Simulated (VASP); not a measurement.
Calculation: PBE GGA, VASP's PBE PAW potentials (set 64) (plane waves; VASP).

VASP ran on this input.

**KPOINTS**
```
Regular mesh
0
gamma
12 12 9
```

### INCAR
```
! general
SYSTEM  = MgB2
PREC    = Accurate
ENCUT   = 620
LREAL   = .FALSE.
LASPH   = .TRUE.

! electronic loop
EDIFF   = 1E-6
NELM    = 100
ALGO    = Normal

! smearing
ISMEAR  = 1
SIGMA   = 0.1

! functional
GGA     = PE

! ions
IBRION  = 2
NSW     = 40
ISIF    = 3
EDIFFG  = -0.02
PSTRESS = 300

! output
LWAVE   = .FALSE.
LCHARG  = .FALSE.
```

**POSCAR**
```
MgB2
1.0
  1.4753813726  -2.5554347394   0.0000000000
  1.4753813726   2.5554347394   0.0000000000
  0.0000000000   0.0000000000   3.2680587696
Mg B
1 2
Cartesian
  0.0000000000   0.0000000000   0.0000000000
  1.4753813726   0.8518132834   1.6340293848
  1.4753813726  -0.8518132834   1.6340293848
```

POTCAR, in this order: Mg B (PBE.64 set). Program: vasp_std.

**Question.** What does the run give for the energy per atom (σ→0, without the PV term) and band gap (on the k-mesh)?

**Answer.** 
```json
{
 "energy per atom (σ→0)": "-4995 meV/atom",
 "band gap (on the k-mesh)": "none (metal, semimetal or under 0.01 eV)"
}
```

OSZICAR:
```
...
DAV:   6    -0.152906328368E+02    0.15864E+01   -0.24201E+00  1648   0.929E+00    0.286E+00
DAV:   7    -0.149930239362E+02    0.29761E+00   -0.13480E+00  1856   0.678E+00    0.836E-01
DAV:   8    -0.149913742013E+02    0.16497E-02   -0.95054E-02  1616   0.218E+00    0.325E-01
DAV:   9    -0.149853523458E+02    0.60219E-02   -0.18688E-02  1744   0.817E-01    0.507E-02
DAV:  10    -0.149853271247E+02    0.25221E-04   -0.11078E-03  2200   0.227E-01    0.264E-02
DAV:  11    -0.149852993870E+02    0.27738E-04   -0.14196E-04  1688   0.780E-02    0.229E-03
DAV:  12    -0.149852993543E+02    0.32682E-07   -0.16788E-06  1832   0.115E-02
   1 F= -.10371065E+02 E0= -.10371188E+02  d E =-.103711E+02
```

The compound is MgB2 in the AlB2 type structure. It was relaxed first under an external pressure of 30 GPa. F and E0 in the last line of OSZICAR include the PV term of that pressure, so they are enthalpies; the energy per atom leaves it out.
